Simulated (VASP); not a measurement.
# AgI: screened Coulomb integrals of an active space by constrained RPA

AgI, molecule in box, 2 atoms in the cell.

| Functional | Screened U within a state, mean (eV) | Screened U' between states, mean (eV) | Screened J (eV) | Bare U within a state, mean (eV) | Bare U' between states, mean (eV) | Time (s) |
|---|---|---|---|---|---|---|
| LDA | 4.97 | 3.67 | 0.21 | 10.06 | 7.52 | 37 |
| PBE | 4.96 | 3.62 | 0.20 | 10.07 | 7.47 | 44 |
| r2SCAN | 5.43 | 4.02 | 0.20 | 10.08 | 7.45 | 96 |
| PBE0 | 6.34 | 4.74 | 0.20 | 10.13 | 7.37 | 64 |
| HSE06 | 5.78 | 4.25 | 0.20 | 10.13 | 7.38 | 75 |

Limits: the periodic box is only 5.00 Å wide at its narrowest and no larger one was tried.

## Input of the first row

INCAR.step1:
```
  ENCUT = 350
  PREC = Accurate
  ISMEAR = -1
  SIGMA = 0.02
  LASPH = True
  EDIFF = 1E-7
  GGA = CA
  ALGO = Normal
  NELM = 150
  LWAVE = True
  LCHARG = False
```

INCAR.step2, as INCAR.step1 but for:
```
- ALGO = Normal
- NELM = 150
+ ALGO = Exact
+ NELM = 1
+ NBANDS = 129
+ LOPTICS = True
```

INCAR.step3:
```
  ENCUT = 350
  PREC = Accurate
  ISMEAR = -1
  SIGMA = 0.02
  LASPH = True
  GGA = CA
  ALGO = CRPA
  NBANDS = 132
  ENCUTGW = 90
  PRECFOCK = Fast
  LOCALIZED_BASIS = BLOCH
  LWAVE = False
  LCHARG = False
  NCRPA_BANDS = 8 9 10
  NTARGET_STATES = 8 9 10
```

KPOINTS:
```
k-points
0
Gamma
  1 1 1
```

POSCAR:
```
AgI
1.0
    5.0000000000      0.0000000000      0.0000000000
    0.0000000000      5.0000000000      0.0000000000
    0.0000000000      0.0000000000      7.5400000000
Ag I
1 1
Direct
    0.5000000000      0.5000000000      0.3312585500
    0.5000000000      0.5000000000      0.6687414500
```

Commands (each step's output is kept before the next begins):
```
cat potpaw_LDA.64/Ag_GW/POTCAR potpaw_LDA.64/I_GW/POTCAR > POTCAR
cp INCAR.step1 INCAR
mpirun -np 4 vasp_std > vasp.out
cp INCAR.step2 INCAR
mpirun -np 4 vasp_std > vasp.out
cp INCAR.step3 INCAR
mpirun -np 4 vasp_std > vasp.out
```

Changes of the last row against the first:
```
(all steps)
- GGA = CA
+ GGA = PE
+ LHFCALC = True
+ HFSCREEN = 0.2
- cat potpaw_LDA.64/Ag_GW/POTCAR potpaw_LDA.64/I_GW/POTCAR > POTCAR
+ cat potpaw_PBE.64/Ag_GW/POTCAR potpaw_PBE.64/I_GW/POTCAR > POTCAR
```

VASP 6.6.1 took 37 s on 4 cores (Intel Xeon Platinum 8488C (Sapphire Rapids)), a shared host.
